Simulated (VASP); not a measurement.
Calculation: PBE GGA with D3 dispersion (zero damping), VASP's PBE PAW potentials (set 64) (plane waves; VASP 6.6.1).

Input for VASP

KPOINTS:
```
Automatic mesh
0
Gamma
8 8 6
0 0 0
```

**INCAR**
```
SYSTEM = PtTe2
PREC = Accurate
ENCUT = 520
EDIFF = 1E-6
NELM = 100
ALGO = Normal
LREAL = .FALSE.
LASPH = .TRUE.
ISMEAR = 1
SIGMA = 0.1
GGA = PE
IVDW = 11
LMAXMIX = 6
LWAVE = .FALSE.
LCHARG = .FALSE.
IBRION = 2
ISIF = 3
NSW = 60
EDIFFG = -0.02
```

**POSCAR**
```
PtTe2
1.0
  2.0300243575  -3.5161049423   0.0000000000
  2.0300243575   3.5161049423   0.0000000000
  0.0000000000   0.0000000000   5.0870516191
Te Pt
2 1
direct
  0.3333330000   0.6666670000   0.2664933397
  0.6666670000   0.3333330000   0.7335066603
  0.0000000000   0.0000000000   1.0000000000
```

POTCAR, in this order: Te Pt (PBE.64 set). Program: vasp_std.

Unless said otherwise, spin-orbit coupling is left out, though it shifts the bands of the heavy elements here.

Question: What does the run give for the energy per atom (σ→0), dispersion energy, volume per atom, band gap (on the k-mesh)?

Answer: 
| Property | Value |
|---|---|
| energy per atom (σ→0) | -4.930 eV/atom |
| dispersion energy | -1.272 eV |
| band gap (on the k-mesh) | none (metal, semimetal or under 0.01 eV) |
| volume per atom | 24.07 Å³/atom |

File OSZICAR:
```
...
DAV:   2    -0.135197624709E+02    0.58490E-02   -0.45954E-02  1535   0.209E+00    0.387E-01
DAV:   3    -0.135181743925E+02    0.15881E-02   -0.44457E-03  1640   0.687E-01    0.112E-01
DAV:   4    -0.135178683324E+02    0.30606E-03   -0.15682E-03  1654   0.234E-01    0.989E-02
DAV:   5    -0.135178534789E+02    0.14853E-04   -0.99703E-05  1773   0.863E-02    0.112E-01
DAV:   6    -0.135178559937E+02   -0.25148E-05   -0.60102E-06  1661   0.210E-02    0.636E-02
DAV:   7    -0.135178517165E+02    0.42772E-05   -0.13503E-05  1556   0.304E-02    0.648E-03
DAV:   8    -0.135178517991E+02   -0.82591E-07   -0.10868E-06   806   0.746E-03
   5 F= -.14790216E+02 E0= -.14790113E+02  d E =-.100671E-02
```

The compound is PtTe2 in the 1T layered structure. This run relaxes it. Symmetry was kept, so distortions that lower it aren't found. The start is the result of an earlier pass.
